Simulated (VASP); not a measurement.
These are revPBE GGA, VASP's PBE PAW potentials (set 64) (plane waves; VASP 6.6.1) values and carry that method's errors.

VASP input:

### POSCAR
```
VN
1
    0.0000000000     2.0490894794     2.0490894794
    2.0490894794     0.0000000000     2.0490894794
    2.0490894794     2.0490894794     0.0000000000
V N
1 1
Direct
  0.0000000000   0.0000000000   0.0000000000
  0.5000000000   0.5000000000   0.5000000000
```

**INCAR**
```
ALGO = Normal
EDIFF = 1E-7
ENCUT = 520
GGA = RE
ISIF = 2
ISMEAR = 1
LASPH = .True.
LCHARG = .False.
LMAXMIX = 4
LREAL = .False.
LWAVE = .False.
NELM = 100
PREC = Accurate
SIGMA = 0.1
SYSTEM = VN
```

File KPOINTS:
```
Automatic mesh
0
Gamma
15 15 15
0 0 0
```

POTCAR, in this order: V_sv N (PBE.64 set). Program: vasp_std.

The resulting files:

File OSZICAR:
```
       N       E                     dE             d eps       ncg     rms          rms(c)
DAV:   1     0.149362639172E+03    0.14936E+03   -0.10171E+04  3120   0.158E+03
DAV:   2    -0.162055474973E+02   -0.16557E+03   -0.16016E+03  3390   0.427E+02
DAV:   3    -0.236278930818E+02   -0.74223E+01   -0.73227E+01  3388   0.936E+01
DAV:   4    -0.237278875759E+02   -0.99994E-01   -0.99722E-01  3610   0.107E+01
DAV:   5    -0.237290315907E+02   -0.11440E-02   -0.11440E-02  3449   0.105E+00    0.307E+01
DAV:   6    -0.195211114716E+02    0.42079E+01   -0.31888E+01  3917   0.730E+01    0.959E+00
DAV:   7    -0.185866682793E+02    0.93444E+00   -0.79442E+00  3621   0.362E+01    0.992E+00
DAV:   8    -0.184766961330E+02    0.10997E+00   -0.82037E-01  3355   0.138E+01    0.139E+00
DAV:   9    -0.184511082587E+02    0.25588E-01   -0.70385E-02  3592   0.400E+00    0.325E-01
DAV:  10    -0.184505138109E+02    0.59445E-03   -0.53852E-03  3268   0.933E-01    0.297E-01
DAV:  11    -0.184503195492E+02    0.19426E-03   -0.12101E-03  3175   0.472E-01    0.106E-01
DAV:  12    -0.184503241820E+02   -0.46328E-05   -0.31702E-04  3165   0.238E-01    0.825E-02
DAV:  13    -0.184503069339E+02    0.17248E-04   -0.64195E-05  3155   0.105E-01    0.575E-03
DAV:  14    -0.184503069565E+02   -0.22622E-07   -0.67245E-07  3518   0.103E-02
   1 F= -.18450307E+02 E0= -.18449899E+02  d E =-.122476E-02
```

**OUTCAR**
```
------------------------ aborting loop because EDIFF is reached ----------------------------------------
  FORCE on cell =-STRESS in cart. coord.  units (eV):
  Direction    XX          YY          ZZ          XY          YZ          ZX
  --------------------------------------------------------------------------------------
  Total        1.0141960      1.0141960      1.0141960      0.0000000      0.0000000      0.0000000
  in kB       94.4321150     94.4321150     94.4321150      0.0000000      0.0000000      0.0000000
  external PRESSURE =      94.4321150 kB  Pullay stress =       0.0000000 kB
  volume of cell :       17.21
      direct lattice vectors                 reciprocal lattice vectors
     0.000000000  2.049089479  2.049089479    -0.244010818  0.244010818  0.244010818
     2.049089479  0.000000000  2.049089479     0.244010818 -0.244010818  0.244010818
     2.049089479  2.049089479  0.000000000     0.244010818  0.244010818 -0.244010818
  FREE ENERGIE OF THE ION-ELECTRON SYSTEM (eV)
  ---------------------------------------------------
  free  energy   TOTEN  =       -18.4503069565 eV

  energy  without entropy=      -18.4490821917  energy(sigma->0) =      -18.44989870
```
(Selected blocks of OUTCAR.)

OUTCAR:
```
 val. band max:       12.2877100233   @ k =  -0.4000   0.2667   0.1333

 cond. band min:      12.2957909859   @ k =  -0.3333   0.3333   0.1333


 Fermi energy:        12.2935834370

 k-point     1 :       0.0000    0.0000    0.0000
  band No.  band energies     occupation
      1     -53.2289      2.00000
      2     -26.8012      2.00000
      3     -26.8012      2.00000
      4     -26.8012      2.00000
      5      -5.8472      2.00000
      6      10.0442      2.00000
      7      10.0442      2.00000
      8      10.0442      2.00000
      9      10.7415      2.00000
     10      10.7415      2.00000
     11      10.7415      2.00000
     12      11.8361      2.00000
     13      11.8361      2.00000

 k-point     2 :       0.0667    0.0000    0.0000
  band No.  band energies     occupation
      1     -53.2255      2.00000
      2     -26.8247      2.00000
      3     -26.8033      2.00000
      4     -26.8033      2.00000
      5      -5.7543      2.00000
      6       9.3750      2.00000
      7       9.5093      2.00000
      8       9.5093      2.00000
      9      10.8930      2.00000
     10      10.8930      2.00000
     11      11.1552      2.00000
     12      12.3605      0.10268
     13      12.3605      0.10268

 k-point     3 :       0.1333    0.0000    0.0000
  band No.  band energies     occupation
      1     -53.2160      2.00000
      2     -26.8903      2.00000
      3     -26.8094      2.00000
      4     -26.8094      2.00000
      5      -5.4840      2.00000
      6       8.2602      2.00000
      7       8.6641      2.00000
      8       8.6641      2.00000
      9      11.1421      2.00000
     10      11.1421      2.00000
     11      11.6118      2.00000
     12      13.3638     -0.00000
     13      13.3638     -0.00000

 k-point     4 :       0.2000    0.0000    0.0000
  band No.  band energies     occupation
      1     -53.2019      2.00000
      2     -26.9859      2.00000
      3     -26.8183      2.00000
...
```

The compound is VN in the rock salt structure, which distorts at low temperature. This cell is one point of a volume scan, at 0.97 of the reference volume. The run is not spin-polarised, so no magnetic state was tried. VASP warned that the highest band is occupied, so more bands are needed.
